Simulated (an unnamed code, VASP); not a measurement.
# Cross-check of Pd (Pd wire along [100], 16 atoms a period) between VASP and the unnamed code, part 2 of 2

One calculation is typed for both programs; each brings its own data sets. How far apart do they land? Of the first pair: The structure shown is the start of the unnamed-code relaxation below; VASP solves that cell, so the two are compared at the walk's first step.

VASP 6.6.1 and the unnamed code.

So far: The structure; the unnamed code: relaxation, PBE; VASP: single point, PBE, start cell, pair 1.

## Step 4: Side by side

Known differences besides the potentials themselves: the data sets hold 288 valence electrons in the unnamed code (on its PAW soft_1 files) and 160 in VASP; the cutoff is 420 eV in the unnamed code and 400 eV in VASP. Total energies have different zeros and are not compared.

Forces on 7 of the 16 atoms, those with the largest forces and the largest differences (eV/Å; atoms numbered as in POSCAR):

```tsv
atom	unnamed code x, y, z	VASP x, y, z
Pd1	0.606, 0.606, 0.000	0.613, 0.613, 0.000
Pd4	0.080, -0.088, 0.000	0.076, -0.097, 0.000
Pd5	-0.080, 0.088, 0.000	-0.076, 0.097, 0.000
Pd7	-0.088, 0.080, 0.000	-0.097, 0.076, 0.000
Pd8	-0.606, -0.606, 0.000	-0.613, -0.613, 0.000
Pd10	0.606, -0.606, 0.000	0.613, -0.613, 0.000
Pd15	-0.606, 0.606, 0.000	-0.613, 0.613, 0.000
```

The forces differ by 4.9 meV/Å r.m.s., which is 1.9 % of the r.m.s. force of 0.256 eV/Å (both taken over all components).

## Step 5: unnamed code: relaxation, PBE

This run makes the geometry at which the two programs are then compared. The cell compared in this pair holds 440.06 Å³, against 636.48 Å³ for the pair before.

The structure compared here is the end of the unnamed-code relaxation.

This is the run of step 2 again, met here at its other cell.

## Step 6: VASP: single point, PBE, cell relaxed in part, pair 2

The same cell, functional, mesh and smearing now go to VASP, with its own data sets.

Contents of INCAR:

```
SYSTEM = Pd
PREC = Accurate
ENCUT = 500
EDIFF = 1E-06
NELM = 120
ISMEAR = -1
SIGMA = 0.05
LREAL = .FALSE.
ALGO = Normal
GGA = PE
NBANDS = 99
LASPH = .TRUE.
LORBIT = 11
LWAVE = .FALSE.
LCHARG = .FALSE.
ISIF = 2
GGA_COMPAT = .FALSE.
KPAR = 4
```

Contents of POSCAR:

```
Pd
1.0
   12.7100000000      0.0000000000      0.0000000000
    0.0000000000     12.7100000000      0.0000000000
    0.0000000000      0.0000000000      2.7240824561
Pd
16
Direct
    0.2286549001      0.2286549001      0.0000000000
    0.2195644572      0.5893624513      0.0000000000
    0.4070941263      0.4070941263      0.0000000000
    0.4106375487      0.7804355428      0.0000000000
    0.5893624513      0.2195644572      0.0000000000
    0.5929058737      0.5929058737      0.0000000000
    0.7804355428      0.4106375487      0.0000000000
    0.7713450999      0.7713450999      0.0000000000
    0.2195644572      0.4106375487      0.5000000000
    0.2286549001      0.7713450999      0.5000000000
    0.4106375487      0.2195644572      0.5000000000
    0.4070941263      0.5929058737      0.5000000000
    0.5929058737      0.4070941263      0.5000000000
    0.5893624513      0.7804355428      0.5000000000
    0.7713450999      0.2286549001      0.5000000000
    0.7804355428      0.5893624513      0.5000000000
```

Contents of KPOINTS:

```
Automatic mesh
0
Gamma
1 1 21
0 0 0
```

The projector-augmented-wave data sets are Pd (PBE family, release 64).

On the command line:

```
$ mpirun -np 4 vasp_std
```

Numbers of over 12 decimals in the logs are rounded to 6 here.

The program printed:

```text
[... set-up lines as in an earlier step ...]
 entering main loop
       N       E                     dE             d eps       ncg     rms          rms(c)
DAV:   1     0.101805662206E+04    0.10181E+04   -0.75214E+04  2178   0.143E+03
DAV:   2    -0.308729607883E+02   -0.10489E+04   -0.98489E+03  2351   0.317E+02
DAV:   3    -0.771908567260E+02   -0.46318E+02   -0.42081E+02  2525   0.613E+01
DAV:   4    -0.785728858353E+02   -0.13820E+01   -0.13550E+01  2420   0.991E+00
[...]
DAV:  19    -0.746316079222E+02    0.73922E-05   -0.17861E-05  2276   0.228E-02    0.601E-03
DAV:  20    -0.746316049773E+02    0.29449E-05   -0.42487E-06  1866   0.815E-03    0.466E-03
DAV:  21    -0.746316050872E+02   -0.10994E-06   -0.45413E-07  1416   0.410E-03
   1 F= -.74631605E+02 E0= -.74478590E+02  d E =-.306030E+00
```

Hardware: 4 MPI ranks of AMD EPYC 7R43 (Zen 3), shared host.

Parts of OUTCAR (step 6):

```text
  Total       -0.1581616     -0.1581616     -0.3959935      0.0000000      0.0000000      0.0000000
  in kB       -0.5758381     -0.5758381     -1.4417412      0.0000000      0.0000000      0.0000000
  external PRESSURE =      -0.8644725 kB  Pullay stress =       0.0000000 kB

 POSITION                                       TOTAL-FORCE (eV/Angst)
 -----------------------------------------------------------------------------------
      2.90620      2.90620      0.00000         0.010848      0.010848     -0.000000
      2.79066      7.49080      0.00000         0.013892     -0.001517     -0.000000
      5.17417      5.17417      0.00000        -0.001679     -0.001679      0.000000
      5.21920      9.91934      0.00000         0.001517     -0.013892     -0.000000
      7.49080      2.79066      0.00000        -0.001517      0.013892      0.000000
      7.53583      7.53583      0.00000         0.001679      0.001679     -0.000000
      9.91934      5.21920      0.00000        -0.013892      0.001517      0.000000
      9.80380      9.80380      0.00000        -0.010848     -0.010848      0.000000
      2.79066      5.21920      1.36204         0.013892      0.001517      0.000000
      2.90620      9.80380      1.36204         0.010848     -0.010848      0.000000
      5.21920      2.79066      1.36204         0.001517      0.013892     -0.000000
      5.17417      7.53583      1.36204        -0.001679      0.001679      0.000000
      7.53583      5.17417      1.36204         0.001679     -0.001679      0.000000
      7.49080      9.91934      1.36204        -0.001517     -0.013892      0.000000
      9.80380      2.90620      1.36204        -0.010848      0.010848     -0.000000
      9.91934      7.49080      1.36204        -0.013892     -0.001517      0.000000
 -----------------------------------------------------------------------------------
    total drift:                                0.000000     -0.000000     -0.000000

  FREE ENERGIE OF THE ION-ELECTRON SYSTEM (eV)
  ---------------------------------------------------
  free  energy   TOTEN  =       -74.6316050872 eV

  energy  without entropy=      -74.3255750478  energy(sigma->0) =      -74.47859007

[... 1 part as in an earlier step ...]

[... 2 further parts left out ...]
[key lines of the parts left out:]
E-fermi :   2.9310
```

## Step 7: Side by side

What differs besides the data sets and the points named for the pairs above, as far as they apply: the data sets hold 288 valence electrons in the unnamed code (on its PAW soft_1 files) and 160 in VASP; the cutoff is 420 eV in the unnamed code and 500 eV in VASP; the unnamed code's pressure holds a Pulay correction, VASP's none. Total energies have different zeros and are not compared.

The two programs side by side:

```tsv
quantity	unnamed code	VASP	difference
pressure (GPa)	0.06	-0.09	+0.15
```

The largest component of a force difference here is 15 meV/Å.

## Step 8: What came out

- r.m.s. force difference (single point, PBE, start cell, pair 1): 1.9 % of the r.m.s. force
- difference in pressure (single point, PBE, cell relaxed in part, pair 2): 0.15 GPa
- r.m.s. force difference (single point, PBE, cell relaxed in part, pair 2): 7.8 meV/Å

What this shows: The r.m.s. force difference is 7.8 meV/Å (single point, PBE, cell relaxed in part, pair 2), within the 12 meV/Å picked in this series as the mark of a large difference. The data sets hold unlike numbers of valence electrons (288 in the unnamed code and 160 in VASP), so part of the differences may come from the potentials. How closely two codes agree says nothing of how well the functional describes the real material.

[Lines on the potential files, build, host, timing and source positions are cut from VASP's logs without a mark.]

[Logs are printed without paths, hosts, clocks, repeated set-up lines and the standing remarks that a program may print on its own settings, such as how far it seeks lower states.]

[Hosts, paths, dates, database ids (printed as entryN), source tags and the programs' standing remarks are cut or masked in the printed files.]

[VASP runs that did not converge can be left out without a line of their own.]
